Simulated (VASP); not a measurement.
# SrInH3 in VASP: notebook

Runs on SrInH3. Level: PBE+D3(BJ). Tasks: single point.

Program: VASP 6.6.1. These are calculated values, not measurements. Logs are shortened: lines on timing, memory, paths and dates and some standing lists are left out, and cuts for length are marked.

### Step 1. The cell of the first run

Symmetry: Pm-3m, No. 221, cubic system. Conventional cell: a = 4.724 Å, b = 4.724 Å, c = 4.724 Å, α = 90.00°, β = 90.00°, γ = 90.00°. Within 3.1 Å of Sr (site symmetry m-3m) lie 6 H at 2.36 Å. In (site symmetry m-3m) has 12 H at 3.34 Å and 8 Sr at 4.09 Å within 4.4 Å. Within 3.1 Å of H (site symmetry 4/mmm) lie 2 Sr at 2.36 Å.

### Step 2. Single point, PBE+D3(BJ)

Input file INCAR:

```
ALGO     = Normal         # electronic algorithm
EDIFF    = 1E-6           # SCF threshold, eV
ENCUT    = 520            # plane-wave cutoff, eV
GGA      = PE             # functional
ISIF     = 2              # what is computed and relaxed
ISMEAR   = 0              # smearing method
IVDW     = 12             # dispersion correction
LASPH    = True           # aspherical terms in the spheres
LCHARG   = False          # write CHGCAR
LREAL    = False          # projectors in reciprocal space
LWAVE    = False          # write WAVECAR
NBANDS   = 21             # bands
NELM     = 80             # most SCF steps
PREC     = Accurate       # precision mode
SIGMA    = 0.1            # smearing width, eV
```

Input file KPOINTS:

```
k-points
0
Gamma
  4 4 4
```

Input file POSCAR:

```
SrInH3
1.0
    4.7235600000      0.0000000000      0.0000000000
    0.0000000000      4.7235600000      0.0000000000
    0.0000000000      0.0000000000      4.7235600000
Sr In H
1 1 3
Direct
    0.5000000000      0.5000000000      0.5000000000
    0.0000000000      0.0000000000      0.0000000000
    0.0000000000      0.5000000000      0.5000000000
    0.5000000000      0.5000000000      0.0000000000
    0.5000000000      0.0000000000      0.5000000000
```

Potentials or basis: VASP PAW PBE potentials, release 64 (Sr_sv, In_d, H).

Command:

```bash
> cat potpaw_PBE.64/Sr_sv/POTCAR potpaw_PBE.64/In_d/POTCAR potpaw_PBE.64/H/POTCAR > POTCAR
> mpirun -np 1 vasp_std > vasp.out
```

OUTCAR:

```text
EDIFF = 1E-6
   ENCUT = 520
   GGA = PE
   ISIF = 2
   ISMEAR = 0
   IVDW = 12
   LASPH = True
   LREAL = False
   NELM = 80
   PREC = Accurate
 IVDW          = 12

 ion  position               nearest neighbor table
   1  0.500  0.500  0.500-   3 2.36   4 2.36   5 2.36   4 2.36   5 2.36   3 2.36   2 4.09   2 4.09
                             2 4.09   2 4.09   2 4.09   2 4.09   2 4.09   2 4.09
   2  0.000  0.000  0.000-   1 4.09   1 4.09   1 4.09   1 4.09   1 4.09   1 4.09   1 4.09   1 4.09

   3  0.000  0.500  0.500-   1 2.36   1 2.36
   4  0.500  0.500  0.000-   1 2.36   1 2.36
   5  0.500  0.000  0.500-   1 2.36   1 2.36

  LATTYP: Found a simple cubic cell.
 ALAT       =     4.7235600000

  Lattice vectors:

 A1 = (   4.7235600000,   0.0000000000,   0.0000000000)
 A2 = (   0.0000000000,   4.7235600000,   0.0000000000)
 A3 = (   0.0000000000,   0.0000000000,   4.7235600000)

Analysis of symmetry for initial positions (statically):
=====================================================================
 Subroutine PRICEL returns:
 Original cell was already a primitive cell.

 Routine SETGRP: Setting up the symmetry group for a
 simple cubic supercell.

 Subroutine GETGRP returns: Found 48 space group operations
 (whereof 48 operations were pure point group operations)
 out of a pool of 48 trial point group operations.

The static configuration has the point symmetry O_h .

Analysis of symmetry for dynamics (positions and initial velocities):
=====================================================================
 Subroutine PRICEL returns:
 Original cell was already a primitive cell.

 Routine SETGRP: Setting up the symmetry group for a
 simple cubic supercell.

 Subroutine GETGRP returns: Found 48 space group operations
 (whereof 48 operations were pure point group operations)
 out of a pool of 48 trial point group operations.

The dynamic configuration has the point symmetry O_h .

 Subroutine INISYM returns: Found 48 space group operations
 (whereof 48 operations are pure point group operations),
 and found     1 'primitive' translations

----------------------------------------------------------------------------------------

                                     Primitive cell

  volume of cell :     105.3922

[... 78 lines left out ...]
   NELM   =     80;   NELMIN=  2; NELMDL= -5     # of ELM steps
   EDIFF  = 0.1E-05   stopping-criterion for ELM
   LREAL  =      F    real-space projection
   EDIFFG = 0.1E-04   stopping-criterion for IOM
   NSW    =      0    number of steps for IOM
   IBRION =     -1    ionic relax: 0-MD 1-quasi-New 2-CG
   NFREE  =      0    steps in history (QN), initial steepest desc. (CG)
   ISIF   =      2    stress and relaxation
   ISYM   =      2    0-nonsym 1-usesym 2-fastsym
   POTIM  = 0.5000    time-step for ionic-motion
   TEBEG  =    0.0;   TEEND  =   0.0 temperature during run
   PSTRESS=    0.0 pullay stress
   NELECT =      26.0000    total number of electrons
   NUPDOWN=      -1.0000    fix difference up-down
   EMIN   =  10.00;   EMAX   =-10.00  energy-range for DOS
   EFERMI =   0.00;   METHOD = LEGACY
   ISMEAR =     0;   SIGMA  =   0.10  broadening in eV -4-tet -1-fermi 0-gaus
   EFERMI_NEDOS =   21; number of points for ismear=-14 and -15
   IALGO  =     38    algorithm
   IMIX   =      4    mixing-type and parameters
     AMIX     =   0.40;   BMIX     =  1.00
     AMIX_MAG =   1.60;   BMIX_MAG =  1.00
  volume/ion in A,a.u.               =      21.08       142.24
  Fermi-wavevector in a.u.,A,eV,Ry     =   1.026746  1.940269 14.343372  1.054208
  Thomas-Fermi vector in A             =   2.160655
   LORBIT       =      0    0 simple, 1 ext, 2 COOP (PROOUT), +10 PAW based schemes
   GGA     = PE    functional components
   LHFCALC =     F    Hartree Fock is set to
   AEXX    =    0.0000 exact exchange contribution
   IVDW    =    12    specifies the selected vdW correction
   LEPSILON=     F    determine dielectric tensor
   LRPA    =     F    only Hartree local field effects (RPA)
 non-spin polarized calculation
 Gauss-broadening in eV      SIGMA  =   0.10
  energy-cutoff  :      520.00
  volume of cell :      105.39
 maximum number of plane-waves:      2897
 NGX is ok and might be reduce to    36
   NGX = 17   NGY = 17   NGZ = 17

 number of electron      26.0000011 magnetization

 Free energy of the ion-electron system (eV)
  ---------------------------------------------------
  ext. energy  EPLUGINS =         0.00000000
  ---------------------------------------------------
  free energy    TOTEN  =       -14.03245513 eV

  energy without entropy =      -14.03244493  energy(sigma->0) =      -14.03245003

 E-fermi :   0.9724     XC(G=0):  -7.8252

 val. band max:        0.7223785794   @ k =   0.5000   0.0000   0.0000
 cond. band min:       1.2224193925   @ k =   0.5000   0.5000   0.5000
 fundamental gap:      0.5000408131
 Fermi energy:         0.9723990325

 k-point     1 :       0.0000    0.0000    0.0000
  band No.  band energies     occupation
      1     -32.9878      2.00000
      2     -15.0277      2.00000
      3     -15.0277      2.00000
      4     -15.0277      2.00000
      5     -13.6115      2.00000
      6     -13.6115      2.00000
[... 229 lines left out ...]
     20       8.2536      0.00000
     21       8.2536      0.00000

------------------------ aborting loop because EDIFF is reached ----------------------------------------

 Edisp (eV)   -0.58662

 E8    (eV) :    -0.2711

  FORCE on cell =-STRESS in cart. coord.  units (eV):
  Direction    XX          YY          ZZ          XY          YZ          ZX
  --------------------------------------------------------------------------------------
  -------------------------------------------------------------------------------------
  Total      -1.01260    -1.01260    -1.01260    -0.00000     0.00000     0.00000
  in kB     -15.39368   -15.39368   -15.39368    -0.00000     0.00000     0.00000
  external pressure =      -15.39 kB  Pullay stress =        0.00 kB

 VOLUME and BASIS-vectors are now :
 -----------------------------------------------------------------------------
  energy-cutoff  :      520.00
  volume of cell :      105.39
      direct lattice vectors                 reciprocal lattice vectors
     4.723560000  0.000000000  0.000000000     0.211704731  0.000000000  0.000000000
     0.000000000  4.723560000  0.000000000     0.000000000  0.211704731  0.000000000
     0.000000000  0.000000000  4.723560000     0.000000000  0.000000000  0.211704731

 POSITION                                       TOTAL-FORCE (eV/Angst)
 -----------------------------------------------------------------------------------
      2.36178      2.36178      2.36178         0.000000      0.000000      0.000000
      0.00000      0.00000      0.00000         0.000000      0.000000      0.000000
      0.00000      2.36178      2.36178         0.000000      0.000000      0.000000
      2.36178      2.36178      0.00000         0.000000      0.000000      0.000000
      2.36178      0.00000      2.36178         0.000000      0.000000      0.000000
 -----------------------------------------------------------------------------------
    total drift:                                0.000000      0.000000      0.000000

  FREE ENERGIE OF THE ION-ELECTRON SYSTEM (eV)
  ---------------------------------------------------
  free  energy   TOTEN  =       -14.6190725822 eV

  energy  without entropy=      -14.6190623819  energy(sigma->0) =      -14.61906748
```

Wall time 16 s (1 thread of Intel Xeon 6975P-C (Granite Rapids), shared host); peak memory 0.22 GiB.

Results:

```yaml
Free_energy: -14.6191 eV
Pressure: -1.5 GPa
Band_gap_on_the_k_mesh: 0.50 eV (least direct gap 1.30 eV)
Dispersion_energy_per_atom: -0.117 eV
```

Levels at points of the mesh, in eV from the valence-band top:
```csv
k point,band 9,band 10,band 11,band 12,band 13,band 14,band 15,band 16,band 17,band 18
"(0.00, 0.00, 0.00)",-14.33,-5.47,-1.56,-1.56,-0.48,2.62,2.62,2.62,6.03,6.03
"(0.50, 0.00, 0.00)",-14.32,-4.36,-3.18,-1.44,0.00,2.56,2.56,3.85,6.16,6.17
"(0.50, 0.50, 0.00)",-14.32,-3.80,-2.02,-1.53,-1.53,2.92,2.92,3.69,4.61,4.73
"(0.50, 0.50, 0.50)",-14.32,-3.28,-0.80,-0.80,-0.80,0.50,0.50,0.50,5.30,6.38
```

Caveat: spin-orbit coupling is left out, which moves the levels of the heavy elements.

### Step 3. Single point, PBE+D3(BJ) (atoms displaced along a vibrational mode)

Input file INCAR:

```
SYSTEM = SrInH3
ALGO = Normal ; EDIFF = 1E-6
ENCUT = 520 ; GGA = PE
ISIF = 2 ; ISMEAR = 0
IVDW = 12 ; LASPH = .TRUE.
LCHARG = .TRUE. ; LELF = .TRUE.
LREAL = .FALSE. ; LVHAR = .TRUE.
LWAVE = .FALSE. ; NBANDS = 21
NELM = 80 ; PREC = Accurate
SIGMA = 0.02
```

Input file KPOINTS:

```
k-points
0
G
  8 8 8
  0 0 0
```

Input file POSCAR:

```
SrInH3
1.0
    4.5976916692      0.0000000000      0.0000000000
    0.0000000000      4.5976916692      0.0000000000
    0.0000000000      0.0000000000      4.5976916692
Sr In H
1 1 3
Direct
    0.5000058690      0.4999941310      0.4999941310
    0.0001055838     -0.0001055838     -0.0001055838
   -0.0002377792      0.5061495436      0.5061495436
    0.4938504564      0.5061495436      0.0002377792
    0.4938504564      0.0002377792      0.5061495436
```

Potentials or basis: VASP PAW PBE potentials, release 64 (Sr_sv, In_d, H).

Command:

```bash
> cat potpaw_PBE.64/Sr_sv/POTCAR potpaw_PBE.64/In_d/POTCAR potpaw_PBE.64/H/POTCAR > POTCAR
> mpirun -np 1 vasp_std > vasp.out
```

It took 68 s on 1 thread of Intel Xeon 6975P-C (Granite Rapids), shared host; peak memory 0.31 GiB.

The run converged. Its results:

```
Free energy                : -14.6632 eV
Pressure                   : 0.0 GPa
Largest force              : 0.080 eV/Å
Band gap on the k mesh     : 0.20 eV (least direct gap 1.15 eV)
Dispersion energy per atom : -0.127 eV
```

Forces in eV/Å, atoms in the order of the input:
```
Sr   0.002 -0.002 -0.002
In   0.046 -0.046 -0.046
H   -0.001  0.024  0.024
H   -0.024  0.024  0.001
H   -0.024  0.001  0.024
```

Levels at points of the mesh, in eV from the valence-band top:
```
           k point  band 11  band 12  band 13  band 14  band 15  band 16
(0.00, 0.00, 0.00)    -1.90    -1.90    -0.38     2.58     2.58     2.58
(0.50, 0.00, 0.00)    -3.58    -1.77     0.00     2.44     2.45     3.92
(0.50, 0.50, 0.00)    -2.34    -1.77    -1.76     2.89     2.89     3.75
(0.50, 0.50, 0.50)    -0.96    -0.95    -0.95     0.20     0.20     0.21
```

Caveat: the cell differs from its parent crystal (atoms displaced along a vibrational mode); spin-orbit coupling is left out, which moves the levels of the heavy elements.
